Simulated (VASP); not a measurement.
# NiS: accuracy against cost in the plane-wave cutoff and k-mesh

A convergence test on NiS: the plane-wave cutoff and k-mesh. The series runs use LDA. The plane-wave cutoff tried: ENCUT = 160; ENCUT = 200; ENCUT = 240; ENCUT = 270; ENCUT = 310; ENCUT = 350; ENCUT = 430; ENCUT = 540. The k-mesh tried: 2 2 1; 3 3 2; 4 4 2; 5 5 3; 7 7 4; 9 9 5; 11 11 6; 14 14 8. The start is a cell from a database of measured crystal structures.

Program: VASP 6.6.1. Level of theory: LDA, spin-polarised from a ferromagnetic start; plane waves and PAW (Ni, S). Results are calculated unless marked as measured.

The database entry behind the starting cell differs from later determinations by our own check (about 0.4 % short), so it need not match the best structure at ambient conditions.

### 1. The structure

It takes space group P6_3/mmc (No. 194, hexagonal). Conventional cell: a = 3.425 Å, b = 3.425 Å, c = 5.340 Å, α = 90.00°, β = 90.00°, γ = 120.00°. Ni has 6 S at 2.39 Å and 2 Ni at 2.67 Å nearest. S has 6 Ni at 2.39 Å nearest. Farther neighbours and most contacts between anions are not listed.

### 2. Plane-wave cutoff: ENCUT = 160

The basis grows with ENCUT, and energy and stress both move with it. LDA, the lowest rung, knows the local density alone.

File INCAR:

```
SYSTEM = NiS
PREC = Accurate
ENCUT = 160
EDIFF = 1E-06
NELM = 100
ISMEAR = -1
SIGMA = 0.05
LREAL = .FALSE.
ALGO = Normal
GGA = CA
NBANDS = 26
ISPIN = 2
MAGMOM = 1 1 0 0
LASPH = .TRUE.
LMAXMIX = 4
LORBIT = 11
LWAVE = .FALSE.
LCHARG = .FALSE.
KPAR = 4
ISIF = 2
```

File POSCAR:

```
NiS
1.0
    3.4250000000      0.0000000000      0.0000000000
   -1.7125000000      2.9661370080      0.0000000000
    0.0000000000      0.0000000000      5.3400000000
Ni S
2 2
Direct
    0.0000000000      0.0000000000      0.0000000000
    0.0000000000      0.0000000000      0.5000000000
    0.3333333333      0.6666666667      0.2500000000
    0.6666666667      0.3333333333      0.7500000000
```

File KPOINTS:

```
Automatic mesh
0
Gamma
8 8 4
0 0 0
```

PAW data sets: Ni and S (PBE family, release 64).

The run is started by

```sh
mpirun -np 4 vasp_std
```

The program printed:

```text
[banner, memory and clock lines left out]
running    4 mpi-ranks, on    1 nodes
 distrk:  each k-point on    1 cores,    4 groups
 distr:  one band on    1 cores,    1 groups

 POSCAR found type information on POSCAR NiS
 POSCAR found :  2 types and       4 ions
|                                                                             |
|               ----> ADVICE to this user running VASP <----                  |
|                                                                             |
|     You enforced a specific xc type in the INCAR file but a different       |
|     [... a line on the potential file left out ...]
|     I HOPE YOU KNOW WHAT YOU ARE DOING!                                     |
|                                                                             |

 LDA part: xc-table for (Slater(with rela. corr.)+CA(PZ))
 , standard interpolation
 POSCAR, INCAR and KPOINTS ok, starting setup
 FFT: planning ... GRIDC
 FFT: planning ... GRID_SOFT
 FFT: planning ... GRID
 WAVECAR not read
 entering main loop
       N       E                     dE             d eps       ncg     rms          rms(c)
DAV:   1     0.734222701609E+02    0.73422E+02   -0.69814E+03  3220   0.471E+02
DAV:   2    -0.204306754859E+02   -0.93853E+02   -0.86901E+02  3456   0.144E+02
DAV:   3    -0.240575023200E+02   -0.36268E+01   -0.35806E+01  3666   0.302E+01
DAV:   4    -0.240759501857E+02   -0.18448E-01   -0.18434E-01  3494   0.230E+00
DAV:   5    -0.240760482801E+02   -0.98094E-04   -0.98089E-04  3582   0.164E-01    0.398E+01
DAV:   6    -0.250055420289E+02   -0.92949E+00   -0.54389E+01  3230   0.773E+01    0.292E+01
DAV:   7    -0.175079809409E+02    0.74976E+01   -0.13884E+01  3332   0.482E+01    0.126E+01
DAV:   8    -0.176219386223E+02   -0.11396E+00   -0.20482E+00  3236   0.689E+00    0.316E+00
DAV:   9    -0.175455122151E+02    0.76426E-01   -0.21002E-01  3280   0.548E+00    0.145E+00
DAV:  10    -0.175437528632E+02    0.17594E-02   -0.20484E-02  3276   0.901E-01    0.470E-01
DAV:  11    -0.175423604597E+02    0.13924E-02   -0.37829E-03  3540   0.449E-01    0.157E-01
DAV:  12    -0.175424185443E+02   -0.58085E-04   -0.25283E-04  3440   0.119E-01    0.637E-02
DAV:  13    -0.175424118181E+02    0.67261E-05   -0.15919E-05  3540   0.252E-02    0.188E-02
DAV:  14    -0.175424091334E+02    0.26847E-05   -0.28484E-06  2852   0.183E-02    0.111E-02
DAV:  15    -0.175424070815E+02    0.20520E-05   -0.38722E-07  1672   0.826E-03    0.600E-03
DAV:  16    -0.175424072795E+02   -0.19801E-06   -0.15263E-07  1638   0.442E-03
   1 F= -.17542407E+02 E0= -.17531296E+02  d E =-.222220E-01  mag=    -0.0000
```

Wall time 5.2 s (4 MPI ranks of AMD EPYC 7R32 (Zen 2), shared host); peak memory 0.39 GiB; 18 s of CPU time.

The logs omit lines about the potential files and the build; timing stands in the text.

OUTCAR, selected parts (step 2):

```text
ion  position               nearest neighbor table
   1  0.000  0.000  0.000-   3 2.39   4 2.39   4 2.39   3 2.39   4 2.39   3 2.39   2 2.67   2 2.67

  LATTYP: Found a hexagonal cell.
 ALAT       =     3.4250000000
 C/A-ratio  =     1.5591240876

 Subroutine GETGRP returns: Found 24 space group operations
 (whereof 12 operations were pure point group operations)

The static configuration has the point symmetry D_3d.
 The point group associated with its full space group is D_6h.

 Found     30 irreducible k-points:

   k-points           NKPTS =     30   k-points in BZ     NKDIM =     30   number of bands    NBANDS=     26

   dimension x,y,z NGX =    14 NGY =   14 NGZ =   24
   dimension x,y,z NGXF=    28 NGYF=   28 NGZF=   48

   ENCUT  =  160.0 eV  11.76 Ry    3.43 a.u.   3.53  3.53  5.51*2*pi/ulx,y,z

   NELECT =      32.0000    total number of electrons

 k-points in reciprocal lattice and weights: Automatic mesh
   0.00000000  0.00000000  0.00000000       0.004
   0.12500000  0.00000000  0.00000000       0.023
   0.25000000  0.00000000  0.00000000       0.023
   0.37500000  0.00000000  0.00000000       0.023
   0.50000000  0.00000000  0.00000000       0.012
   0.12500000  0.12500000  0.00000000       0.023
   0.25000000  0.12500000  0.00000000       0.047
   0.37500000  0.12500000  0.00000000       0.047
   0.25000000  0.25000000  0.00000000       0.023
[...]
0.25000000  0.25000000  0.50000000       0.023
   0.37500000  0.25000000  0.50000000       0.023

 average (electrostatic) potential at core
       1 -84.3658       2 -84.3658       3 -84.9397       4 -84.9397

 E-fermi :   7.7837

 spin component 1
 k-point     1 :       0.0000    0.0000    0.0000
  band No.  band energies     occupation
    ...
     12       5.6726      1.00000
     13       6.5840      1.00000
     14       6.6974      1.00000
     15       6.6974      1.00000
     16       7.2339      0.99998
     17       9.2836      0.00000
     18       9.2836      0.00000
     19      11.9563      0.00000
     20      12.2994      0.00000
     21      15.2388      0.00000
    ...

 k-point     2 :       0.1250    0.0000    0.0000
  band No.  band energies     occupation
    ...
     12       5.8344      1.00000
     13       6.1580      1.00000
     14       6.6418      1.00000
     15       6.6926      1.00000
     16       7.6416      0.94490
     17       8.5451      0.00000
     18       9.3498      0.00000
     19      12.9307      0.00000
     20      13.2418      0.00000
     21      15.0427      0.00000
    ...

 k-point     3 :       0.2500    0.0000    0.0000
  band No.  band energies     occupation
    ...
     12       5.9410      1.00000
     13       5.9835      1.00000
     14       6.4809      1.00000
     15       6.5885      1.00000
     16       7.5068      0.99608
     17       8.2774      0.00005
     18       9.4798      0.00000
     19      13.2297      0.00000
     20      14.2132      0.00000
     21      14.3156      0.00000
    ...

 k-point     4 :       0.3750    0.0000    0.0000
  band No.  band energies     occupation
    ...
     12       5.9519      1.00000
     13       5.9749      1.00000
     14       6.2301      1.00000
     15       6.4565      1.00000
     16       6.8659      1.00000
     17       8.5029      0.00000
     18       9.6586      0.00000
     19      12.8893      0.00000
     20      13.2780      0.00000
     21      13.5709      0.00000
    ...

 k-point     5 :       0.5000    0.0000    0.0000
  band No.  band energies     occupation
    ...
     12       6.0383      1.00000
     13       6.1309      1.00000
     14       6.5462      1.00000
     15       6.8527      1.00000
     16       7.0935      1.00000
     17       8.5642      0.00000
     18       9.9220      0.00000
     19      12.9000      0.00000
     20      13.0854      0.00000
     21      13.4631      0.00000
    ...

 k-point     6 :       0.1250    0.1250    0.0000
  band No.  band energies     occupation
    ...
     11       5.7225      1.00000
     12       5.8993      1.00000
     13       6.0466      1.00000
     14       6.4463      1.00000
     15       6.5932      1.00000
     16       8.0693      0.00329
     17       8.1739      0.00041
     18       8.7283      0.00000
     19      14.1178      0.00000
     20      14.2563      0.00000
    ...

  Total      -75.9095032    -75.9095033    -76.6708138     -0.0000000     -0.0000000     -0.0000000
  in kB    -2241.8868595  -2241.8868595  -2264.3711612     -0.0000000     -0.0000000     -0.0000000
  external PRESSURE =   -2249.3816267 kB  Pullay stress =       0.0000000 kB

  energy-cutoff  :      160.00
  volume of cell :       54.25
      direct lattice vectors                 reciprocal lattice vectors
     3.425000000  0.000000000  0.000000000     0.291970803  0.168569422  0.000000000
    -1.712500000  2.966137008  0.000000000     0.000000000  0.337138843  0.000000000
     0.000000000  0.000000000  5.340000000     0.000000000  0.000000000  0.187265918

 POSITION                                       TOTAL-FORCE (eV/Angst)
 -----------------------------------------------------------------------------------
      0.00000      0.00000      0.00000         0.000000      0.000000      0.000000
      0.00000      0.00000      2.67000         0.000000      0.000000      0.000000
     -0.00000      1.97742      1.33500         0.000000      0.000000      0.000000
      1.71250      0.98871      4.00500        -0.000000      0.000000     -0.000000
 -----------------------------------------------------------------------------------
    total drift:                                0.000000     -0.000000      0.000000

  FREE ENERGIE OF THE ION-ELECTRON SYSTEM (eV)
  ---------------------------------------------------
  free  energy   TOTEN  =       -17.5424072795 eV

  energy  without entropy=      -17.5201853193  energy(sigma->0) =      -17.53129630

 total charge
# of ion       s       p       d       tot
------------------------------------------
    1        0.381   0.460   8.985   9.826
    2        0.381   0.460   8.985   9.826
    3        1.380   2.354   0.000   3.734
    4        1.380   2.354   0.000   3.734
--------------------------------------------------
tot          3.523   5.627  17.970  27.120

 magnetization (x)
# of ion       s       p       d       tot
------------------------------------------
    1       -0.000  -0.000   0.000   0.000
    2       -0.000  -0.000   0.000   0.000
    3        0.000  -0.000   0.000  -0.000
    4        0.000  -0.000   0.000  -0.000
--------------------------------------------------
tot         -0.000  -0.000   0.000   0.000

[... 4 further parts left out ...]
```

The moments of the start collapse, so the state is non-magnetic; other starts or orders were not tried. The k-mesh is coarse for a metal. The PAW data sets were made with PBE, though LDA sets exist; this is a small mismatch.

Numbers from this step:

```
SCF cycles              : 16
electrons               : 32
bands                   : 26
irreducible k-points    : 30
symmetry operations     : 24
free energy (TOTEN)     : -17.54 eV
energy at zero smearing : -17.53 eV
Fermi energy            : 7.784 eV
pressure                : -224.9 GPa
metallic                : yes
```

The spin moment in the PAW sphere vanishes on all atoms.

The series starts at -4.3828 eV an atom and -224.94 GPa, after 16 cycles in 5.2 s.

### 3. Plane-wave cutoff: ENCUT = 200

Changes to INCAR since step 2:

```diff
@@ -2,3 +2,3 @@
 PREC = Accurate
-ENCUT = 160
+ENCUT = 200
 EDIFF = 1E-06
```

POSCAR is that of step 2.

KPOINTS is that of step 2.

The run is started by

```sh
mpirun -np 4 vasp_std
```

The program printed:

```text
[banner, memory and clock lines left out]
running    4 mpi-ranks, on    1 nodes
[...]
[... a notice as in an earlier step ...]

 LDA part: xc-table for (Slater(with rela. corr.)+CA(PZ))
 , standard interpolation
 POSCAR, INCAR and KPOINTS ok, starting setup
[...]
entering main loop
       N       E                     dE             d eps       ncg     rms          rms(c)
DAV:   1     0.103767921726E+03    0.10377E+03   -0.78729E+03  3216   0.606E+02
DAV:   2    -0.193925052862E+02   -0.12316E+03   -0.11398E+03  3394   0.177E+02
DAV:   3    -0.259536271186E+02   -0.65611E+01   -0.64178E+01  3736   0.447E+01
DAV:   4    -0.260256928117E+02   -0.72066E-01   -0.71963E-01  3560   0.509E+00
[...]
DAV:  13    -0.230933464101E+02    0.28265E-06   -0.10364E-05  3608   0.258E-02    0.359E-02
DAV:  14    -0.230933444626E+02    0.19475E-05   -0.22043E-06  2772   0.137E-02    0.144E-02
DAV:  15    -0.230933446872E+02   -0.22457E-06   -0.99119E-07  1742   0.998E-03
   1 F= -.23093345E+02 E0= -.23083202E+02  d E =-.202862E-01  mag=     0.0001
```

The job ended after 6 s (4 MPI ranks; peak memory 0.38 GiB; 22 s of CPU time).

Parts of OUTCAR (step 3):

```text
  Total      -20.8000600    -20.8000600    -22.7329715     -0.0000000      0.0000000     -0.0000000
  in kB     -614.3022831   -614.3022831   -671.3882712     -0.0000000      0.0000000     -0.0000000
  external PRESSURE =    -633.3309458 kB  Pullay stress =       0.0000000 kB

 POSITION                                       TOTAL-FORCE (eV/Angst)
 -----------------------------------------------------------------------------------
      0.00000      0.00000      0.00000        -0.000000      0.000000     -0.000000
      0.00000      0.00000      2.67000        -0.000000      0.000000     -0.000000
     -0.00000      1.97742      1.33500        -0.000000      0.000000      0.000000
      1.71250      0.98871      4.00500         0.000000     -0.000000     -0.000000
 -----------------------------------------------------------------------------------
    total drift:                                0.000000     -0.000000      0.000000

  FREE ENERGIE OF THE ION-ELECTRON SYSTEM (eV)
  ---------------------------------------------------
  free  energy   TOTEN  =       -23.0933446872 eV

  energy  without entropy=      -23.0730584949  energy(sigma->0) =      -23.08320159

 magnetization (x)
# of ion       s       p       d       tot
------------------------------------------
    1       -0.000  -0.000   0.000   0.000
    2       -0.000  -0.000   0.000   0.000
    3        0.000   0.000   0.000   0.000
    4        0.000   0.000   0.000   0.000
--------------------------------------------------
tot          0.000   0.000   0.000   0.000

[... 1 part as in an earlier step ...]

[... 2 further parts left out ...]
[key lines of the parts left out:]
E-fermi :   8.1077
```

Against the run before the energy moves by -1387.98 meV an atom and the pressure by +161.61 GPa, after 15 cycles in 6 s.

### 4. Plane-wave cutoff: ENCUT = 240

Changes to INCAR since step 3:

```diff
@@ -2,3 +2,3 @@
 PREC = Accurate
-ENCUT = 200
+ENCUT = 240
 EDIFF = 1E-06
```

POSCAR is that of step 3.

KPOINTS is that of step 3.

The run is started by

```sh
mpirun -np 4 vasp_std
```

The program printed:

```text
[... set-up lines as in an earlier step ...]
 entering main loop
       N       E                     dE             d eps       ncg     rms          rms(c)
DAV:   1     0.132634318341E+03    0.13263E+03   -0.86592E+03  3184   0.736E+02
DAV:   2    -0.164360241716E+02   -0.14907E+03   -0.13803E+03  3352   0.207E+02
DAV:   3    -0.260654249517E+02   -0.96294E+01   -0.93304E+01  3784   0.584E+01
DAV:   4    -0.262330587192E+02   -0.16763E+00   -0.16729E+00  3612   0.840E+00
[...]
DAV:  12    -0.238950669925E+02   -0.19968E-04   -0.21909E-04  3986   0.127E-01    0.486E-02
DAV:  13    -0.238950724710E+02   -0.54785E-05   -0.16945E-05  3630   0.330E-02    0.326E-02
DAV:  14    -0.238950714873E+02    0.98368E-06   -0.11130E-06  2310   0.149E-02
   1 F= -.23895071E+02 E0= -.23884701E+02  d E =-.207416E-01  mag=     0.0007
```

It took 7.4 s on 4 MPI ranks; peak memory 0.42 GiB.

Parts of OUTCAR (step 4):

```text
  Total       -6.7982130     -6.7982130     -8.5759445      0.0000000      0.0000000      0.0000000
  in kB     -200.7762369   -200.7762369   -253.2791867      0.0000000      0.0000000      0.0000000
  external PRESSURE =    -218.2772201 kB  Pullay stress =       0.0000000 kB

 POSITION                                       TOTAL-FORCE (eV/Angst)
 -----------------------------------------------------------------------------------
      0.00000      0.00000      0.00000         0.000000     -0.000000     -0.000000
      0.00000      0.00000      2.67000         0.000000     -0.000000     -0.000000
     -0.00000      1.97742      1.33500         0.000000     -0.000000     -0.000000
      1.71250      0.98871      4.00500        -0.000000      0.000000      0.000000
 -----------------------------------------------------------------------------------
    total drift:                                0.000000     -0.000000      0.000000

  FREE ENERGIE OF THE ION-ELECTRON SYSTEM (eV)
  ---------------------------------------------------
  free  energy   TOTEN  =       -23.8950714873 eV

  energy  without entropy=      -23.8743299071  energy(sigma->0) =      -23.88470070

 magnetization (x)
# of ion       s       p       d       tot
------------------------------------------
    1        0.000   0.000   0.000   0.000
    2        0.000   0.000   0.000   0.000
    3        0.000   0.000   0.000   0.000
    4        0.000   0.000   0.000   0.000
--------------------------------------------------
tot          0.000   0.000   0.001   0.001

[... 1 part as in an earlier step ...]

[... 2 further parts left out ...]
[key lines of the parts left out:]
E-fermi :   8.2330
```

Against the run before the energy moves by -200.37 meV an atom and the pressure by +41.51 GPa, after 14 cycles in 7.4 s.

### 5. Plane-wave cutoff: ENCUT = 270

Changes to INCAR since step 4:

```diff
@@ -2,3 +2,3 @@
 PREC = Accurate
-ENCUT = 240
+ENCUT = 270
 EDIFF = 1E-06
```

POSCAR is that of step 4.

KPOINTS is that of step 4.

The run is started by

```sh
mpirun -np 4 vasp_std
```

The program printed:

```text
[... set-up lines as in an earlier step ...]
 entering main loop
       N       E                     dE             d eps       ncg     rms          rms(c)
DAV:   1     0.146551453859E+03    0.14655E+03   -0.92171E+03  3208   0.831E+02
DAV:   2    -0.148334737745E+02   -0.16138E+03   -0.14877E+03  3248   0.222E+02
DAV:   3    -0.260256137914E+02   -0.11192E+02   -0.10779E+02  3910   0.657E+01
DAV:   4    -0.262615766112E+02   -0.23596E+00   -0.23545E+00  3522   0.102E+01
[...]
DAV:  12    -0.240010714435E+02   -0.13859E-04   -0.26257E-04  4456   0.150E-01    0.386E-02
DAV:  13    -0.240010758008E+02   -0.43573E-05   -0.14342E-05  3644   0.256E-02    0.296E-02
DAV:  14    -0.240010749340E+02    0.86679E-06   -0.83235E-07  2170   0.133E-02
   1 F= -.24001075E+02 E0= -.23990648E+02  d E =-.208546E-01  mag=     0.0007
```

The job ended after 7.8 s (4 MPI ranks; peak memory 0.43 GiB).

From OUTCAR (step 5):

```text
  Total       -4.1545297     -4.1545297     -5.9536335      0.0000000      0.0000000      0.0000000
  in kB     -122.6985431   -122.6985431   -175.8326972      0.0000000      0.0000000      0.0000000
  external PRESSURE =    -140.4099278 kB  Pullay stress =       0.0000000 kB

 POSITION                                       TOTAL-FORCE (eV/Angst)
 -----------------------------------------------------------------------------------
      0.00000      0.00000      0.00000         0.000000     -0.000000     -0.000000
      0.00000      0.00000      2.67000         0.000000     -0.000000     -0.000000
     -0.00000      1.97742      1.33500        -0.000000     -0.000000     -0.000000
      1.71250      0.98871      4.00500         0.000000      0.000000      0.000000
 -----------------------------------------------------------------------------------
    total drift:                                0.000000     -0.000000      0.000000

  FREE ENERGIE OF THE ION-ELECTRON SYSTEM (eV)
  ---------------------------------------------------
  free  energy   TOTEN  =       -24.0010749340 eV

  energy  without entropy=      -23.9802203676  energy(sigma->0) =      -23.99064765

[... 2 parts as in an earlier step ...]

[... 2 further parts left out ...]
[key lines of the parts left out:]
E-fermi :   8.2587
```

Against the run before the energy moves by -26.49 meV an atom and the pressure by +7.79 GPa, after 14 cycles in 7.8 s.

(Part 1 of 3 ends here.)

[Lines on the potential files, build, host, timing and source positions are cut from VASP's logs without a mark.]

[Logs are printed without paths, hosts, clocks, repeated set-up lines and the standing remarks that a program may print on its own settings, such as how far it seeks lower states.]

[Hosts, paths, dates, database ids (printed as entryN), source tags and the programs' standing remarks are cut or masked in the printed files.]

[A measured line is paired with the nearest computed mode of its activity, which favours agreement.]

[In band tables of VASP the shares of atoms and orbitals are scaled to a sum of 1 inside the atoms' spheres.]
